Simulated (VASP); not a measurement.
Energy against volume of AlB₂ (AlB2 type). Computed with PBE GGA with D3 dispersion (zero damping), VASP's PBE PAW potentials (set 64) (plane waves; VASP 6.6.1). Numerical set-up: 520 eV cut-off, 12×12×9 Γ-centred mesh, first-order Methfessel-Paxton smearing of 0.10 eV, potentials Al B.

Shape and ions are relaxed at each volume.

```
V (Å³/atom)  E (eV/atom)
-----------  -----------
8.221           -5.90440
8.476           -5.90867
8.730           -5.90429
8.984           -5.89297
```

**Question.** Fit these four points and predict the energy of the run at 7.967 Å³/atom.

**Answer.** A cubic in V^(−2/3), the third-order Birch-Murnaghan form, passes through the four points with V0 = 8.46 Å³/atom and B0 = 182 GPa, and gives -5.8895 eV/atom there. The run gave -5.8899 eV/atom, -0.5 meV/atom from the fit; all five points give B0 = 179 GPa.

The compound is AlB2 in the AlB2 type structure. It was relaxed first.
